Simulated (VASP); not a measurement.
# RbAg3 (Pm-3m) in VASP: a series of runs, part 2 of 2

VASP 6.6.1. The steps go on from the part before.

## Step 4: Single point, PBEsol

This run uses another cell than the first one, of 22.99 Å³/atom.

INCAR

```
SYSTEM = RbAg3
PREC = Accurate
ENCUT = 500
EDIFF = 1E-6
ISMEAR = 0
SIGMA = 0.1
LREAL = .False.
LASPH = .True.
NELM = 120
ALGO = Normal
ISIF = 2
LWAVE = .False.
LCHARG = .False.
GGA = PS
NBANDS = 29
GGA_COMPAT = .False.
```

KPOINTS

```
regular mesh
0
Gamma
  5 5 5
  0 0 0
```

POSCAR

```
RbAg3
1.0
    4.5136111315      0.0000000000      0.0000000000
    0.0000000000      4.5136111315      0.0000000000
    0.0000000000      0.0000000000      4.5136111315
Rb Ag
1 3
Direct
    0.0000000000      0.0000000000      0.0000000000
    0.0000000000      0.5000000000      0.5000000000
    0.5000000000      0.0000000000      0.5000000000
    0.5000000000      0.5000000000      0.0000000000
```

Potentials or basis: VASP PAW PBE potentials, release 64 (Rb_sv, Ag).

On the command line:

```sh
cat potpaw_PBE.64/Rb_sv/POTCAR potpaw_PBE.64/Ag/POTCAR > POTCAR
mpirun -np 1 vasp_std > vasp.out
```

OUTCAR:

```text
SYSTEM = RbAg3
   PREC = Accurate
   ENCUT = 500
   EDIFF = 1E-6
   ISMEAR = 0
   LREAL = .False.
   LASPH = .True.
   NELM = 120
   ISIF = 2
   GGA = PS

 ion  position               nearest neighbor table
   1  0.000  0.000  0.000-   2 3.19   3 3.19   4 3.19   2 3.19   3 3.19   2 3.19   4 3.19   2 3.19
                             3 3.19   4 3.19   3 3.19   4 3.19
   2  0.000  0.500  0.500-   1 3.19   3 3.19   4 3.19   1 3.19   4 3.19   1 3.19   3 3.19   1 3.19
                             3 3.19   4 3.19   4 3.19   3 3.19
   3  0.500  0.000  0.500-   1 3.19   2 3.19   4 3.19   1 3.19   4 3.19   2 3.19   4 3.19   4 3.19
                             1 3.19   2 3.19   1 3.19   2 3.19
   4  0.500  0.500  0.000-   1 3.19   2 3.19   3 3.19   2 3.19   3 3.19   1 3.19   3 3.19   3 3.19
                             1 3.19   2 3.19   2 3.19   1 3.19

  LATTYP: Found a simple cubic cell.
 ALAT       =     4.5136111315

  Lattice vectors:

 A1 = (   4.5136111315,   0.0000000000,   0.0000000000)
 A2 = (   0.0000000000,   4.5136111315,   0.0000000000)
 A3 = (   0.0000000000,   0.0000000000,   4.5136111315)

Analysis of symmetry for initial positions (statically):
=====================================================================
 Subroutine PRICEL returns:
 Original cell was already a primitive cell.

 Routine SETGRP: Setting up the symmetry group for a
 simple cubic supercell.

 Subroutine GETGRP returns: Found 48 space group operations
 (whereof 48 operations were pure point group operations)
 out of a pool of 48 trial point group operations.

The static configuration has the point symmetry O_h .

Analysis of symmetry for dynamics (positions and initial velocities):
=====================================================================
 Subroutine PRICEL returns:
 Original cell was already a primitive cell.

 Routine SETGRP: Setting up the symmetry group for a
 simple cubic supercell.

 Subroutine GETGRP returns: Found 48 space group operations
 (whereof 48 operations were pure point group operations)
 out of a pool of 48 trial point group operations.

The dynamic configuration has the point symmetry O_h .

 Subroutine INISYM returns: Found 48 space group operations
 (whereof 48 operations are pure point group operations),
 and found     1 'primitive' translations

----------------------------------------------------------------------------------------

                                     Primitive cell

  volume of cell :      91.9544

  direct lattice vectors                    reciprocal lattice vectors
     4.513611132  0.000000000  0.000000000     0.221552095  0.000000000  0.000000000
     0.000000000  4.513611132  0.000000000     0.000000000  0.221552095  0.000000000
     0.000000000  0.000000000  4.513611132     0.000000000  0.000000000  0.221552095

  length of vectors
     4.513611132  4.513611132  4.513611132     0.221552095  0.221552095  0.221552095

  position of ions in fractional coordinates (direct lattice)
     0.000000000  0.000000000  0.000000000
     0.000000000  0.500000000  0.500000000
     0.500000000  0.000000000  0.500000000
     0.500000000  0.500000000  0.000000000

  ion indices of the primitive-cell ions
   primitive index   ion index
                 1           1
                 2           2
                 3           3
                 4           4

[... 32 lines left out ...]
  0.400000  0.200000  0.000000     24.000000
  0.400000  0.400000  0.000000     12.000000
  0.200000  0.200000  0.200000      8.000000
  0.400000  0.200000  0.200000     24.000000
  0.400000  0.400000  0.200000     24.000000
  0.400000  0.400000  0.400000      8.000000
   k-points           NKPTS =     10   k-points in BZ     NKDIM =     10   number of bands    NBANDS=     29
   number of dos      NEDOS =    301   number of ions     NIONS =      4
   total plane-waves  NPLWV =  46656
   dimension x,y,z NGX =    36 NGY =   36 NGZ =   36
   dimension x,y,z NGXF=    72 NGYF=   72 NGZF=   72
   ions per type =               1   3
   NGX,Y,Z   is equivalent  to a cutoff of  13.26, 13.26, 13.26 a.u.
   NGXF,Y,Z  is equivalent  to a cutoff of  26.52, 26.52, 26.52 a.u.
 SYSTEM =  RbAg3
   PREC   = accura    normal or accurate (medium, high low for compatibility)
   ISTART =      0    job   : 0-new  1-cont  2-samecut
   ICHARG =      2    charge: 1-file 2-atom 10-const
   ISPIN  =      1    spin polarized calculation?
   LNONCOLLINEAR =      F non collinear calculations
   LSORBIT =      F    spin-orbit coupling
   LASPH  =      T    aspherical Exc in radial PAW
   ENCUT  =  500.0 eV  36.75 Ry    6.06 a.u.   8.23  8.23  8.23*2*pi/ulx,y,z
   NELM   =    120;   NELMIN=  2; NELMDL= -5     # of ELM steps
   EDIFF  = 0.1E-05   stopping-criterion for ELM
   LREAL  =      F    real-space projection
   EDIFFG = 0.1E-04   stopping-criterion for IOM
   NSW    =      0    number of steps for IOM
   IBRION =     -1    ionic relax: 0-MD 1-quasi-New 2-CG
   NFREE  =      0    steps in history (QN), initial steepest desc. (CG)
   ISIF   =      2    stress and relaxation
   ISYM   =      2    0-nonsym 1-usesym 2-fastsym
   POTIM  = 0.5000    time-step for ionic-motion
   TEBEG  =    0.0;   TEEND  =   0.0 temperature during run
   PSTRESS=    0.0 pullay stress
   NELECT =      42.0000    total number of electrons
   NUPDOWN=      -1.0000    fix difference up-down
   EMIN   =  10.00;   EMAX   =-10.00  energy-range for DOS
   EFERMI =   0.00;   METHOD = LEGACY
   ISMEAR =     0;   SIGMA  =   0.10  broadening in eV -4-tet -1-fermi 0-gaus
   EFERMI_NEDOS =   21; number of points for ismear=-14 and -15
   IALGO  =     38    algorithm
   IMIX   =      4    mixing-type and parameters
     AMIX     =   0.40;   BMIX     =  1.00
     AMIX_MAG =   1.60;   BMIX_MAG =  1.00
  volume/ion in A,a.u.               =      22.99       155.13
  Fermi-wavevector in a.u.,A,eV,Ry     =   1.260764  2.382498 21.626811  1.589526
  Thomas-Fermi vector in A             =   2.394257
   LORBIT       =      0    0 simple, 1 ext, 2 COOP (PROOUT), +10 PAW based schemes
   GGA     = PS    functional components
   LHFCALC =     F    Hartree Fock is set to
   AEXX    =    0.0000 exact exchange contribution
   IVDW    =     0    specifies the selected vdW correction
   LEPSILON=     F    determine dielectric tensor
   LRPA    =     F    only Hartree local field effects (RPA)
 non-spin polarized calculation
 Gauss-broadening in eV      SIGMA  =   0.10
  energy-cutoff  :      500.00
  volume of cell :       91.95
 maximum number of plane-waves:      2342
 NGX is ok and might be reduce to    36
   NGX = 17   NGY = 17   NGZ = 17

 number of electron      42.0000000 magnetization

 Free energy of the ion-electron system (eV)
  ---------------------------------------------------
  ext. energy  EPLUGINS =         0.00000000
  ---------------------------------------------------
  free energy    TOTEN  =        -8.94892325 eV

  energy without entropy =       -8.94311415  energy(sigma->0) =       -8.94601870

 E-fermi :   5.0759     XC(G=0): -10.6106

 val. band max:        4.9774722270   @ k =   0.4000   0.4000   0.2000
 cond. band min:       5.1457081210   @ k =   0.2000   0.0000   0.0000
 fundamental gap:      0.1682358940
 Fermi energy:         5.0758566094

 k-point     1 :       0.0000    0.0000    0.0000
  band No.  band energies     occupation
      1     -21.8977      2.00000
      2      -6.1712      2.00000
      3      -6.1712      2.00000
      4      -6.1712      2.00000
      5      -0.7863      2.00000
      6      -0.2477      2.00000
[... 309 lines left out ...]
     28      13.4372      0.00000
     29      13.7890      0.00000

------------------------ aborting loop because EDIFF is reached ----------------------------------------

  FORCE on cell =-STRESS in cart. coord.  units (eV):
  Direction    XX          YY          ZZ          XY          YZ          ZX
  --------------------------------------------------------------------------------------
  -------------------------------------------------------------------------------------
  Total        0.0733704      0.0733704      0.0733704      0.0000000      0.0000000      0.0000000
  in kB        1.2783779      1.2783779      1.2783779      0.0000000      0.0000000      0.0000000
  external PRESSURE =       1.2783779 kB  Pullay stress =       0.0000000 kB

 VOLUME and BASIS-vectors are now :
 -----------------------------------------------------------------------------
  energy-cutoff  :      500.00
  volume of cell :       91.95
      direct lattice vectors                 reciprocal lattice vectors
     4.513611132  0.000000000  0.000000000     0.221552095  0.000000000  0.000000000
     0.000000000  4.513611132  0.000000000     0.000000000  0.221552095  0.000000000
     0.000000000  0.000000000  4.513611132     0.000000000  0.000000000  0.221552095

 POSITION                                       TOTAL-FORCE (eV/Angst)
 -----------------------------------------------------------------------------------
      0.00000      0.00000      0.00000         0.000000      0.000000      0.000000
      0.00000      2.25681      2.25681         0.000000      0.000000      0.000000
      2.25681      0.00000      2.25681         0.000000      0.000000      0.000000
      2.25681      2.25681      0.00000         0.000000      0.000000      0.000000
 -----------------------------------------------------------------------------------
    total drift:                                0.000000      0.000000      0.000000

  FREE ENERGIE OF THE ION-ELECTRON SYSTEM (eV)
  ---------------------------------------------------
  free  energy   TOTEN  =        -8.9489232510 eV

  energy  without entropy=       -8.9431141535  energy(sigma->0) =       -8.94601870
```

It took 31 s on 1 thread of AMD EPYC 7R43 (Zen 3), shared host; peak memory 0.17 GiB.

What came out:

```
Free energy            : -8.9489 eV
Pressure               : 0.1 GPa
Band gap on the k mesh : zero (bands 21 and 22 overlap by 2.49 eV)
```

Caveat: the PAW data sets were made with another functional, which shifts forces and pressure a little.

## Step 5: Single point, PBEsol

This run uses another cell than the first one, of 22.99 Å³/atom.

INCAR

```
ALGO = Normal
EDIFF = 1E-6
ENCUT = 500
GGA = PS
GGA_COMPAT = F
ISIF = 2
ISMEAR = 0
LASPH = T
LCHARG = T
LELF = T
LREAL = F
LVHAR = T
LWAVE = F
NBANDS = 29
NELM = 120
PREC = Accurate
SIGMA = 0.1
```

KPOINTS

```
k-points
0
Gamma
  5 5 5
```

POSCAR is that of step 4.

On the command line:

```sh
cat potpaw_PBE.64/Rb_sv/POTCAR potpaw_PBE.64/Ag/POTCAR > POTCAR
mpirun -np 1 vasp_std > vasp.out
```

Wall time 29 s (1 thread of AMD EPYC 7R43 (Zen 3), shared host); peak memory 0.17 GiB.

It converged, with:

```
Free energy            : -8.9489 eV
Pressure               : 0.1 GPa
Band gap on the k mesh : zero (bands 21 and 22 overlap by 2.49 eV)
```

Levels at points of the mesh, in eV from the Fermi level:
| k point | band 16 | band 17 | band 18 | band 19 | band 20 | band 21 | band 22 | band 23 | band 24 | band 25 |
| --- | --- | --- | --- | --- | --- | --- | --- | --- | --- | --- |
| (0.00, 0.00, 0.00) | -3.85 | -3.69 | -3.44 | -3.44 | -3.44 | 2.25 | 2.25 | 2.43 | 2.43 | 2.43 |

Caveat: the PAW data sets were made with another functional, which shifts forces and pressure a little.

## Step 6: Single point, PBEsol

This run uses another cell than the first one, of 23.45 Å³/atom.

INCAR

```
ALGO = Normal ; EDIFF = 1E-6
ENCUT = 500 ; GGA = PS
GGA_COMPAT = F ; ISIF = 2
ISMEAR = 0 ; LASPH = T
LCHARG = F ; LREAL = F
LWAVE = F ; NBANDS = 29
NELM = 120 ; PREC = Accurate
SIGMA = 0.1
```

KPOINTS is that of step 5.

POSCAR

```
RbAg3
1.0
    4.5435034671      0.0000000000      0.0000000000
    0.0000000000      4.5435034671      0.0000000000
    0.0000000000      0.0000000000      4.5435034671
Rb Ag
1 3
Direct
    0.0000000000      0.0000000000      0.0000000000
    0.0000000000      0.5000000000      0.5000000000
    0.5000000000      0.0000000000      0.5000000000
    0.5000000000      0.5000000000      0.0000000000
```

Potentials or basis: VASP PAW PBE potentials, release 64 (Rb_sv, Ag).

On the command line:

```sh
cat potpaw_PBE.64/Rb_sv/POTCAR potpaw_PBE.64/Ag/POTCAR > POTCAR
mpirun -np 1 vasp_std > vasp.out
```

It took 29 s on 1 thread of AMD EPYC 7R43 (Zen 3), shared host; peak memory 0.17 GiB.

Results (log left out):

* Free energy: -8.9466 eV
* Pressure: -0.6 GPa
* Band gap on the k mesh: zero (bands 21 and 22 overlap by 2.48 eV)

Levels at points of the mesh, in eV from the Fermi level:
| k point | band 18 | band 19 | band 20 | band 21 | band 22 | band 23 |
| --- | --- | --- | --- | --- | --- | --- |
| (0.00, 0.00, 0.00) | -3.41 | -3.41 | -3.41 | 2.23 | 2.23 | 2.44 |

Caveat: the PAW data sets were made with another functional, which shifts forces and pressure a little.

## Step 7: The runs side by side

| cell | k mesh | gap on the mesh (eV) | pressure (GPa) |
| --- | --- | --- | --- |
| a = 4.496 Å, 4 atoms | 4 × 4 × 4 | none | 0.1 |
| a = 4.483 Å, 4 atoms | 5 × 5 × 5 | none | 0.9 |
| a = 4.514 Å, 4 atoms | 5 × 5 × 5 | none | 0.1 |
| a = 4.544 Å, 4 atoms | 5 × 5 × 5 | none | -0.6 |

Alike in all rows: task single point; level PBEsol; potentials or basis VASP PAW PBE potentials, release 64 (Rb_sv, Ag); no spin polarisation; cutoff (eV) 500; smearing gaussian 0.1 eV.

Caveats: the PAW data sets were made with another functional, which shifts forces and pressure a little.

Absolute energies hang on the potentials; compare differences alone.
